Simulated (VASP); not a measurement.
These are PBEsol GGA, VASP's PBE PAW potentials (set 64) (plane waves; VASP) values and carry that method's errors.

A VASP calculation is set up with these files.

INCAR:
```
ALGO  =  Normal
EDIFF  =  1E-7
ENCUT  =  400
GGA  =  PS
ICHARG  =  11
ISMEAR  =  0
LASPH  =  .TRUE.
LCHARG  =  .FALSE.
LMAXMIX  =  4
LORBIT  =  11
LREAL  =  .FALSE.
LWAVE  =  .FALSE.
NELM  =  100
PREC  =  Accurate
SIGMA  =  0.05
SYSTEM  =  BaS3
```

KPOINTS:
```
k-points along high-symmetry lines
10
Line-mode
Reciprocal
  0.000000   0.000000   0.000000 ! GAMMA
  0.000000   0.500000   0.000000 ! X

  0.000000   0.500000   0.000000 ! X
  0.500000   0.500000   0.000000 ! M

  0.500000   0.500000   0.000000 ! M
  0.000000   0.000000   0.000000 ! GAMMA

  0.000000   0.000000   0.000000 ! GAMMA
  0.000000   0.000000   0.500000 ! Z

  0.000000   0.000000   0.500000 ! Z
  0.000000   0.500000   0.500000 ! R

  0.000000   0.500000   0.500000 ! R
  0.500000   0.500000   0.500000 ! A

  0.500000   0.500000   0.500000 ! A
  0.000000   0.000000   0.500000 ! Z

  0.000000   0.500000   0.000000 ! X
  0.000000   0.500000   0.500000 ! R

  0.500000   0.500000   0.000000 ! M
  0.500000   0.500000   0.500000 ! A
```

### POSCAR
```
BaS3
13.6525910
  0.5000000071   0.0000000000   0.0000000000
  0.0000000000   0.5000000071   0.0000000000
  0.0000000000   0.0000000000   0.3019241923
Ba S
2 6
direct
  0.0000000000   1.0000000000   0.0000000000
  0.5000000000   0.5000000000   1.0000000000
  0.0000000000   0.5000000000   0.2072923255
  0.5000000000   1.0000000000   0.7927076745
  0.1806750358   0.3193249642   0.4807916992
  0.6806750358   0.1806750358   0.5192083008
  0.3193249642   0.8193249642   0.5192083008
  0.8193249642   0.6806750358   0.4807916992
```

POTCAR, in this order: Ba_sv S (PBE.64 set). Program: vasp_std. Read from the step before: CHGCAR.

Output

OSZICAR:
```
       N       E                     dE             d eps       ncg     rms          rms(c)
DAV:   1     0.318941998678E+03    0.31894E+03   -0.21938E+04  5940   0.122E+03
DAV:   2    -0.154494987925E+02   -0.33439E+03   -0.32979E+03  8708   0.241E+02
DAV:   3    -0.390353606469E+02   -0.23586E+02   -0.23457E+02  7778   0.677E+01
DAV:   4    -0.395970385540E+02   -0.56168E+00   -0.56072E+00  8904   0.111E+01
DAV:   5    -0.396060949144E+02   -0.90564E-02   -0.90529E-02  7826   0.127E+00
DAV:   6    -0.396063779743E+02   -0.28306E-03   -0.28304E-03  9096   0.190E-01
DAV:   7    -0.396063805372E+02   -0.25629E-05   -0.25628E-05  7827   0.202E-02
DAV:   8    -0.396063805936E+02   -0.56443E-07   -0.56402E-07  7063   0.244E-03
   1 F= -.39606381E+02 E0= -.39606381E+02  d E =-.707348E-12
```

### OUTCAR
```
 val. band max:        3.8394487468   @ k =   0.0000   0.0000   0.0000

 cond. band min:       5.1620713111   @ k =   0.0000   0.0000   0.1111



 k-point     1 :       0.0000    0.0000    0.0000
  band No.  band energies     occupation
      1     -23.0057      2.00000
      2     -22.9872      2.00000
      3     -11.9352      2.00000
      4     -11.6394      2.00000
      5      -9.7293      2.00000
      6      -9.7293      2.00000
      7      -8.3363      2.00000
      8      -8.3363      2.00000
      9      -8.0065      2.00000
     10      -7.9685      2.00000
     11      -7.3825      2.00000
     12      -7.3825      2.00000
     13      -5.9443      2.00000
     14      -5.8710      2.00000
     15      -1.6421      2.00000
     16      -1.6421      2.00000
     17      -0.3761      2.00000
     18      -0.2316      2.00000
     19       0.1498      2.00000
     20       0.2371      2.00000
     21       0.2371      2.00000
     22       1.5592      2.00000
     23       2.2160      2.00000
     24       2.3913      2.00000
     25       2.3913      2.00000
     26       2.4882      2.00000
     27       3.8394      2.00000
     28       3.8394      2.00000
     29       5.1642      0.00000
     30       5.2953      0.00000
     31       6.6219      0.00000
     32       6.6219      0.00000
     33       6.7518      0.00000

 k-point     2 :       0.0000    0.0556    0.0000
  band No.  band energies     occupation
      1     -23.0056      2.00000
      2     -22.9874      2.00000
      3     -11.9352      2.00000
      4     -11.6451      2.00000
      5      -9.7234      2.00000
      6      -9.7188      2.00000
      7      -8.3393      2.00000
      8      -8.3327      2.00000
      9      -8.0061      2.00000
     10      -7.9691      2.00000
     11      -7.3935      2.00000
     12      -7.3921      2.00000
     13      -5.9384      2.00000
     14      -5.8682      2.00000
     15      -1.6394      2.00000
     16      -1.6374      2.00000
...
```

The density is held fixed in this step, so its total energy and stress have no physical meaning. Unless said otherwise, spin-orbit coupling is left out, though it shifts the bands of the heavy elements here.

The compound is BaS3 in the sg113 structure. It was relaxed first.
